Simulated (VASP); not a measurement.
# A VASP study of BaWO4 (PBEsol): structure first, properties next, part 3 of 8

How well does PBEsol reproduce what experiment finds for BaWO4? The cell is relaxed first, and properties follow on it. The start is a computed cell from the Materials Project.

VASP 6.6.1, plane waves and PAW; the level of theory is named at each step.

So far, gap on the k-mesh (eV): step 2 (full relaxation (PBEsol)) 4.58. The relaxed cell has a = 5.628, c = 12.646 Å (conventional setting).

## Step 4: Single point with fields (PBEsol)

Level of this step: PBEsol; plane waves and PAW (Ba_sv, W, O) (VASP).

A single point on the relaxed cell gives a clean self-consistent state, with density, ELF and potential written out.

File INCAR:

```
SYSTEM = BaWO4
PREC = Accurate
ENCUT = 520
EDIFF = 1E-06
NELM = 100
ISMEAR = 0
SIGMA = 0.05
LREAL = .FALSE.
ALGO = Normal
GGA = PS
NBANDS = 52
LASPH = .TRUE.
LORBIT = 11
LWAVE = .FALSE.
LCHARG = .TRUE.
ISIF = 2
LELF = .TRUE.
LVHAR = .TRUE.
```

File POSCAR:

```
BaWO4
1.0
   -5.6283776970     -0.0000000909      0.0000000000
   -0.0000000909      5.6283776970      0.0000000000
    2.8141888940     -2.8141888030     -6.3229799096
Ba W O
2 2 8
Direct
    0.2500000000      0.7500000000      0.5000000000
    0.5000000000      0.5000000000      0.0000000000
    0.7500000000      0.2500000000      0.5000000000
    0.0000000000      0.0000000000      0.0000000000
    0.9513099671      0.3109390411      0.1587866994
    0.2074767323      0.8478476584      0.1587866994
    0.5425232677      0.4021523416      0.3412133006
    0.5978476584      0.2013099671      0.6587866994
    0.1521523416      0.0486900329      0.8412133006
    0.6890609589      0.7925232677      0.8412133006
    0.0609390411      0.4574767323      0.6587866994
    0.7986900329      0.9390609589      0.3412133006
```

File KPOINTS:

```
Automatic mesh
0
Gamma
5 5 5
0 0 0
```

The projector-augmented-wave data sets are Ba_sv, W and O (PBE family, release 64).

Started as:

```sh
$ mpirun -np 8 vasp_std
```

Log:

```text
[banner, memory and clock lines left out]
running    8 mpi-ranks, on    1 nodes
 distrk:  each k-point on    8 cores,    1 groups
 distr:  one band on    1 cores,    8 groups

 POSCAR found type information on POSCAR BaW O
 POSCAR found :  3 types and      12 ions
 [... a notice as in an earlier step ...]

 [... a notice as in an earlier step ...]

 LDA part: xc-table for (Slater+PW92), standard interpolation
|                                                                             |
|           W    W    AA    RRRRR   N    N  II  N    N   GGGG   !!!           |
|           W    W   A  A   R    R  NN   N  II  NN   N  G    G  !!!           |
|           W    W  A    A  R    R  N N  N  II  N N  N  G       !!!           |
|           W WW W  AAAAAA  RRRRR   N  N N  II  N  N N  G  GGG   !            |
|           WW  WW  A    A  R   R   N   NN  II  N   NN  G    G                |
|           W    W  A    A  R    R  N    N  II  N    N   GGGG   !!!           |
|                                                                             |
|     The number of bands has been changed from the values supplied in        |
|     The orbitals not found in the WAVECAR file will be initialized with     |
|     random numbers, which is usually adequate. For correlated               |
|     calculations, however, you should redo the groundstate calculation.     |
|     I found NBANDS = 52. Now, NBANDS = 56.                                  |
|                                                                             |

 POSCAR, INCAR and KPOINTS ok, starting setup
 FFT: planning ... GRIDC
 FFT: planning ... GRID_SOFT
 FFT: planning ... GRID
 WAVECAR not read
 entering main loop
       N       E                     dE             d eps       ncg     rms          rms(c)
DAV:   1     0.514073903279E+03    0.51407E+03   -0.40077E+04  2400   0.132E+03
DAV:   2    -0.847658506325E+02   -0.59884E+03   -0.57310E+03  3256   0.316E+02
DAV:   3    -0.125005963162E+03   -0.40240E+02   -0.39927E+02  2920   0.863E+01
DAV:   4    -0.125996659131E+03   -0.99070E+00   -0.98885E+00  3632   0.129E+01
DAV:   5    -0.126007181412E+03   -0.10522E-01   -0.10519E-01  2896   0.131E+00    0.802E+01
DAV:   6    -0.106417869224E+03    0.19589E+02   -0.99635E+01  3216   0.395E+01    0.197E+01
DAV:   7    -0.105585504793E+03    0.83236E+00   -0.19464E+01  3120   0.193E+01    0.271E+01
DAV:   8    -0.105203555619E+03    0.38195E+00   -0.22030E+00  3304   0.825E+00    0.126E+01
DAV:   9    -0.105004458028E+03    0.19910E+00   -0.32881E-01  3128   0.326E+00    0.660E-01
DAV:  10    -0.105002987100E+03    0.14709E-02   -0.33371E-02  3216   0.637E-01    0.785E-01
DAV:  11    -0.105001437793E+03    0.15493E-02   -0.78182E-03  2928   0.408E-01    0.328E-01
DAV:  12    -0.105001645909E+03   -0.20812E-03   -0.11092E-03  2856   0.160E-01    0.850E-02
DAV:  13    -0.105001667871E+03   -0.21963E-04   -0.92023E-05  3200   0.416E-02    0.962E-02
DAV:  14    -0.105001671728E+03   -0.38564E-05   -0.75863E-06  2968   0.132E-02    0.271E-02
DAV:  15    -0.105001671612E+03    0.11611E-06   -0.10593E-06  1912   0.556E-03
   1 F= -.10500167E+03 E0= -.10500167E+03  d E =-.146868E-18
```

The job ended after 19 s (8 MPI ranks of Intel Xeon 6975P-C (Granite Rapids), shared host; peak memory 1.6 GiB).

OUTCAR, selected parts (step 4):

```text
 Found     21 irreducible k-points:

   k-points           NKPTS =     21   k-points in BZ     NKDIM =     21   number of bands    NBANDS=     56

   NELECT =      80.0000    total number of electrons

 E-fermi :   0.3656

 k-point     1 :       0.0000    0.0000    0.0000
  band No.  band energies     occupation
    ...
     36      -0.4206      2.00000
     37      -0.4206      2.00000
     38      -0.1950      2.00000
     39       0.0670      2.00000
     40       0.0670      2.00000
     41       4.6668      0.00000
     42       4.8810      0.00000
     43       5.1124      0.00000
     44       5.2275      0.00000
     45       5.4676      0.00000
    ...

 k-point     2 :       0.2000    0.0000   -0.0000
  band No.  band energies     occupation
    ...
     36      -0.5022      2.00000
     37      -0.4234      2.00000
     38      -0.2082      2.00000
     39      -0.0346      2.00000
     40       0.0205      2.00000
     41       4.7568      0.00000
     42       4.9079      0.00000
     43       5.0878      0.00000
     44       5.2334      0.00000
     45       5.8678      0.00000
    ...

  Total        0.0833437      0.0833437      0.0397346     -0.0000002     -0.0000000     -0.0000000
  in kB        0.6666459      0.6666459      0.3178275     -0.0000015     -0.0000000     -0.0000000
  external PRESSURE =       0.5503731 kB  Pullay stress =       0.0000000 kB

 POSITION                                       TOTAL-FORCE (eV/Angst)
 -----------------------------------------------------------------------------------
     -0.00000      2.81419     -3.16149         0.000000     -0.000000      0.000000
     -2.81419      2.81419      0.00000         0.000000     -0.000000      0.000000
     -2.81419     -0.00000     -3.16149         0.000000     -0.000000      0.000000
      0.00000      0.00000      0.00000         0.000000     -0.000000      0.000000
     -4.90748      1.30323     -1.00401         0.001439      0.001810     -0.003067
     -0.72090      4.32515     -1.00401        -0.001439     -0.001810     -0.003067
     -2.09329      1.30323     -2.15748         0.001439      0.001810      0.003067
     -1.51096     -0.72090     -4.16550         0.001810     -0.001439     -0.003067
      1.51096     -2.09329     -5.31897        -0.001810      0.001439      0.003067
     -1.51096      2.09329     -5.31897         0.001810     -0.001439      0.003067
      1.51096      0.72090     -4.16550        -0.001810      0.001439     -0.003067
     -3.53509      4.32515     -2.15748        -0.001439     -0.001810      0.003067
 -----------------------------------------------------------------------------------
    total drift:                               -0.000000      0.000000      0.000000

  FREE ENERGIE OF THE ION-ELECTRON SYSTEM (eV)
  ---------------------------------------------------
  free  energy   TOTEN  =      -105.0016716115 eV

  energy  without entropy=     -105.0016716115  energy(sigma->0) =     -105.00167161

[... 9 parts as in an earlier step ...]

[... 5 further parts left out ...]
```

This step gave:

- SCF cycles: 15
- bands: 56
- Fermi energy: 0.3656 eV
- pressure: 0.05504 GPa
- least direct gap on the k-mesh: 4.600 eV

Valence electrons inside each PAW sphere by angular momentum. Sphere charges, by row:

| atom | s (e) | p (e) | d (e) | tot (e) |
| --- | --- | --- | --- | --- |
| Ba1 | 1.995 | 5.63 | 0.244 | 7.868 |
| Ba2 | 1.995 | 5.63 | 0.244 | 7.868 |
| W3 | 0.789 | 1.002 | 4.578 | 6.369 |
| W4 | 0.789 | 1.002 | 4.578 | 6.369 |
| O5 | 1.571 | 3.432 | 0 | 5.004 |
| O6 | 1.571 | 3.432 | 0 | 5.004 |
| O7 | 1.571 | 3.432 | 0 | 5.004 |
| O8 | 1.571 | 3.432 | 0 | 5.004 |
| O9 | 1.571 | 3.432 | 0 | 5.004 |
| O10 | 1.571 | 3.432 | 0 | 5.004 |
| O11 | 1.571 | 3.432 | 0 | 5.004 |
| O12 | 1.571 | 3.432 | 0 | 5.004 |

Electrostatic potential energy in the ac plane of the conventional cell at fractional y = 0.500, with atoms of Ba and W within 0.2 Å of it. With pseudopotentials it is smooth inside the atoms' cores, unlike the true potential.

Ten even steps from '0' (-28 eV) to '9' (6 eV), each cell a mean:
```
9998753112468999
9999876545689999
9999988778899999
7788999999999877
3467899999998653
0146899999987530
1246899999997531
4568999999998765
7889999999999988
9999888777888999
9999864223578999
9999741000368999
9999852000368999
9999975434689999
9999998888999999
7789999999999987
2357999999998642
0036899999997410
0036899999997520
3467899999987754
8888999999998888
9999987777899999
9999865334678999
9998753001468999
```
Columns run along a (5.6 Å; values clipped at the 3rd and 97th percentile), rows up along c (12.6 Å), edges of the conventional cell, whose origin can differ from the input's. Atoms in or near the plane, at fractional coordinates: Ba at (0.50, 0.00), Ba at (0.00, 0.75), W at (0.50, 0.50), W at (0.00, 0.25).

ELF in the ac plane of the conventional cell at fractional y = 0.500, with atoms of Ba and W within 0.2 Å of it. It is the smooth field of the valence electrons, not physical close to the nuclei.

Ten even steps from '_' (0.00) to '@' (0.88), each cell a mean:
```
________==@@@@%%##@@@@##::______
________..++%%@@@@@@##--________
____________..----::..__________
**++::____________________..==++
@@@@%%==________________::##@@@@
**%%@@%%::______________++@@@@##
##@@@@##::______________==@@@@%%
@@%%**::________________..==##@@
--::..--++++--....::==++==::..::
__..++%%%%%%++::..==##%%%%##--__
__::**%%%%##==..__::++%%%%##==__
__..--====--..______::==++==::__
______......________......______
________................________
__..______..::..........____..__
....::..________________..::::..
__........______________......__
______......________........____
____--++**++--____..==****==..__
..--**%%%%##==____::**%%%%##++..
..==##%%%%**::____..==##%%##++::
__..----::..--++**==::::----::..
________..**@@@@@@@@%%--________
________++@@@@##**%%@@%%::______
```
Columns run along a (5.6 Å), rows up along c (12.6 Å), edges of the conventional cell, whose origin can differ from the input's. Atoms in or near the plane, at fractional coordinates: Ba at (0.50, 0.00), Ba at (0.00, 0.75), W at (0.50, 0.50), W at (0.00, 0.25).

Valence density in the ac plane of the conventional cell at fractional y = 0.500, with atoms of Ba and W within 0.2 Å of it. It is the smooth field of the valence electrons, not physical close to the nuclei.

Values in e/Å³, 24 rows by 16 columns, each cell a mean:
```
0.0 0.0 0.0 0.1 0.2 0.7 1.3 1.1 1.0 1.3 1.0 0.4 0.1 0.0 0.0 0.0
0.0 0.0 0.0 0.0 0.1 0.3 0.6 0.9 1.0 0.8 0.4 0.1 0.1 0.0 0.0 0.0
0.1 0.1 0.0 0.0 0.0 0.1 0.1 0.2 0.2 0.1 0.1 0.0 0.0 0.0 0.0 0.1
0.4 0.3 0.1 0.1 0.0 0.0 0.0 0.0 0.0 0.0 0.0 0.0 0.0 0.1 0.2 0.3
1.2 1.1 0.6 0.2 0.1 0.0 0.0 0.0 0.0 0.0 0.0 0.0 0.1 0.4 0.9 1.2
0.6 1.2 1.1 0.4 0.1 0.0 0.0 0.0 0.0 0.0 0.0 0.1 0.2 0.8 1.3 0.9
1.0 1.3 1.0 0.4 0.1 0.0 0.0 0.0 0.0 0.0 0.0 0.0 0.2 0.7 1.3 1.1
1.0 0.8 0.4 0.2 0.1 0.0 0.0 0.0 0.0 0.0 0.0 0.1 0.1 0.3 0.6 0.9
0.2 0.2 0.2 0.2 0.3 0.2 0.1 0.1 0.1 0.1 0.2 0.2 0.2 0.2 0.2 0.2
0.0 0.1 0.2 0.6 0.8 0.7 0.4 0.2 0.2 0.3 0.5 0.8 0.7 0.4 0.1 0.1
0.0 0.1 0.2 0.5 0.8 0.8 0.6 0.5 0.4 0.5 0.7 0.9 0.7 0.4 0.1 0.0
0.0 0.0 0.1 0.2 0.3 0.5 0.5 0.6 0.7 0.5 0.5 0.4 0.3 0.1 0.1 0.0
0.0 0.0 0.0 0.1 0.1 0.3 0.5 0.6 0.6 0.6 0.4 0.2 0.1 0.1 0.0 0.0
0.0 0.0 0.0 0.1 0.1 0.2 0.3 0.4 0.4 0.3 0.2 0.1 0.1 0.0 0.0 0.0
0.1 0.1 0.1 0.1 0.1 0.1 0.1 0.1 0.1 0.1 0.1 0.1 0.1 0.1 0.1 0.1
0.2 0.2 0.1 0.1 0.1 0.0 0.0 0.0 0.0 0.0 0.0 0.1 0.1 0.1 0.2 0.2
0.5 0.4 0.3 0.1 0.1 0.0 0.0 0.0 0.0 0.0 0.0 0.1 0.1 0.2 0.4 0.5
0.7 0.6 0.4 0.2 0.1 0.1 0.0 0.0 0.0 0.0 0.0 0.1 0.2 0.3 0.5 0.7
0.6 0.5 0.6 0.5 0.4 0.2 0.1 0.0 0.0 0.0 0.1 0.3 0.5 0.6 0.5 0.6
0.4 0.5 0.7 1.0 0.8 0.4 0.1 0.0 0.0 0.1 0.3 0.6 1.0 0.9 0.6 0.4
0.1 0.2 0.4 0.6 0.6 0.3 0.1 0.1 0.1 0.1 0.2 0.4 0.6 0.5 0.3 0.2
0.0 0.1 0.1 0.2 0.2 0.2 0.2 0.3 0.4 0.3 0.2 0.2 0.2 0.1 0.1 0.1
0.0 0.0 0.0 0.0 0.1 0.4 0.9 1.2 1.2 1.1 0.6 0.2 0.1 0.0 0.0 0.0
0.0 0.0 0.0 0.1 0.2 0.8 1.3 0.9 0.6 1.2 1.1 0.4 0.1 0.0 0.0 0.0
```
Columns run along a (5.6 Å), rows up along c (12.6 Å), edges of the conventional cell, whose origin can differ from the input's. Atoms in or near the plane, at fractional coordinates: Ba at (0.50, 0.00), Ba at (0.00, 0.75), W at (0.50, 0.50), W at (0.00, 0.25).

In this run the pressure is 0.06 GPa, small enough to go on.

(Part 3 of 8 ends here.)

[Lines on the potential files, build, host, timing and source positions are cut from VASP's logs without a mark.]

[Logs are printed without paths, hosts, clocks, repeated set-up lines and the standing remarks that a program may print on its own settings, such as how far it seeks lower states.]

[Hosts, paths, dates, database ids (printed as entryN), source tags and the programs' standing remarks are cut or masked in the printed files.]

[A measured line is paired with the nearest computed mode of its activity, which favours agreement.]

[In band tables of VASP the shares of atoms and orbitals are scaled to a sum of 1 inside the atoms' spheres.]
